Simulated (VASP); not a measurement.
VASP runs on MgBr2 (space group P-3m1) share one base input (LDA (Ceperley-Alder, Perdew-Zunger), plane waves, VASP's LDA PAW potentials (set 64)) and change the settings named in each case.

INCAR:
```
# general
SYSTEM   =  MgBr2
PREC     =  Accurate
ENCUT    =  300
LREAL    =  .FALSE.
LASPH    =  .TRUE.

# electronic loop
EDIFF    =  1E-6
NELM     =  100
ALGO     =  Normal
LMAXMIX  =  4

# smearing
ISMEAR   =  0
SIGMA    =  0.01

# ions
ISIF     =  2

# output
LWAVE    =  .FALSE.
LCHARG   =  .FALSE.
```

**KPOINTS**
```
Automatic mesh
0
Gamma
10 10 6
0 0 0
```

### POSCAR
```
MgBr2
1
    3.7614190000     0.0000000000     0.0000000000
   -1.8807090000     3.2574840000     0.0000000000
    0.0000000000     0.0000000000     6.2425120000
Mg Br
1 2
Direct
  0.0000000000   0.0000000000   0.0000000000
  0.3333330000   0.6666670000   0.2334800000
  0.6666670000   0.3333330000   0.7665200000
```

POTCAR, in this order: Mg Br (LDA.64 set). Program: vasp_std.

```
change                                                                                                                          E(σ→0) (eV/atom)  pressure (GPa)  largest force (eV/Å)
------------------------------------------------------------------------------------------------------------------------------  ----------------  --------------  --------------------
base run                                                                                                                                 -3.5578            0.60                 0.255
GGA = PS, POTCAR Mg Br (PBE.64 set)                                                                                                      -3.3036      (withheld)            (withheld)
GGA_COMPAT = .FALSE., LNONCOLLINEAR = .TRUE., LSORBIT = .TRUE., MAGMOM = 0.0 0.0 0.0 0.0 0.0 0.0 0.0 0.0 0.0, program vasp_ncl           -3.5757      (withheld)            (withheld)
KPOINTS 6×6×3 Γ-centred mesh                                                                                                             -3.5575            0.61                 0.254
```

What belongs in the gaps?

- GGA = PS, POTCAR Mg Br (PBE.64 set), pressure (GPa): 2.59
- GGA = PS, POTCAR Mg Br (PBE.64 set), largest force (eV/Å): 0.394
- GGA_COMPAT = .FALSE., LNONCOLLINEAR = .TRUE., LSORBIT = .TRUE., MAGMOM = 0.0 0.0 0.0 0.0 0.0 0.0 0.0 0.0 0.0, program vasp_ncl, pressure (GPa): 0.63
- GGA_COMPAT = .FALSE., LNONCOLLINEAR = .TRUE., LSORBIT = .TRUE., MAGMOM = 0.0 0.0 0.0 0.0 0.0 0.0 0.0 0.0 0.0, program vasp_ncl, largest force (eV/Å): 0.258

Energies of different potentials or functionals have different zeros.

Left out are runs that ran out of time, are held back, or changed the cell or the kind of run, fixed moments of cells without a moment, rows past the twelfth, gaps on odd meshes, pressures of charged cells and columns that move by less than the noise.

The structure comes from a computed database's MgBr2 entry (P-3m1); how it stands against other phases isn't given here. The cell was not relaxed at this level, forces remain on its atoms, its lattice was scaled by up to 2.5 %.
